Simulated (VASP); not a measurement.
VASP runs on Mg3Sb2 (a-la2o3) share one base input (PBE GGA, plane waves, VASP's PBE PAW potentials (set 64)) and change the settings named in each case.

**INCAR**
```
LASPH  =  .TRUE.
LWAVE  =  .FALSE.
ISIF  =  2
NELM  =  100   # most electronic steps
LREAL  =  .FALSE.   # projection in real space or not
ISMEAR  =  0
ENCUT  =  550
LMAXMIX  =  4
ALGO  =  Normal   # blocked Davidson
GGA  =  PE
PREC  =  Accurate
SYSTEM  =  Mg3Sb2
SIGMA  =  0.05
EDIFF  =  1E-7   # SCF stop (eV)
LCHARG  =  .FALSE.
```

**KPOINTS**
```
Automatic mesh
0
Gamma
4 4 3
0 0 0
```

POSCAR:
```
Mg3Sb2
1
    2.2800000000    -3.9490760000     0.0000000000
    2.2800000000     3.9490760000     0.0000000000
    0.0000000000     0.0000000000     7.2300000000
Mg Sb
3 2
Direct
  0.0000000000   0.0000000000   0.0000000000
  0.3333330000   0.6666670000   0.6340000000
  0.6666670000   0.3333330000   0.3660000000
  0.3333330000   0.6666670000   0.2280000000
  0.6666670000   0.3333330000   0.7720000000
```

POTCAR, in this order: Mg Sb (PBE.64 set). Program: vasp_std.

| change | electronic steps |
|---|---|
| base run | 13 |
| LOPTICS = .TRUE., NBANDS = 9, NEDOS = 601 | 14 |
| LOPTICS = .TRUE., NBANDS = 10, NEDOS = 601 | 14 |
| LOPTICS = .TRUE., NBANDS = 12, NEDOS = 601 | 13 |
| LOPTICS = .TRUE., NBANDS = 16, NEDOS = 601 | 14 |
| LOPTICS = .TRUE., NBANDS = 24, NEDOS = 601 | 14 |
| LOPTICS = .TRUE., NBANDS = 40, NEDOS = 601 | 14 |
| LOPTICS = .TRUE., NBANDS = 72, NEDOS = 601 | 15 |
| LOPTICS = .TRUE., NBANDS = 136, NEDOS = 601 | 15 |

The compound is Mg3Sb2 in the a-la2o3 structure. The cell was not relaxed at this level.
